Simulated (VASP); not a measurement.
Input:

```
CELL_PARAMETERS angstrom
      3.83747     0.00000     0.00000
      0.00000     3.83747     0.00000
      0.00000     0.00000     3.83747
ATOMIC_POSITIONS crystal
  Tl 0.99570 0.99593 0.00301
  Cl 0.50430 0.50407 0.49699
```

Method: HSE06 screened hybrid, VASP's PBE PAW potentials (set 64) (plane waves; VASP). Numerical set-up: 300 eV cut-off, 4×4×4 Γ-centred mesh shifted by (0.5, 0.5, 0.5), Gaussian smearing of 0.010 eV, potentials Tl_d Cl.

Q: Predict the energy per atom (σ→0).

A: 
```json
{
  "energy per atom (σ→0)": "-3.592 eV/atom"
}
```

Total energies compare only between runs with the same potentials, cut-off and functional.

The structure comes from a computed database's TlCl entry; how it stands against other phases isn't given here. The cell was not relaxed at this level, atoms are displaced from their ideal sites.
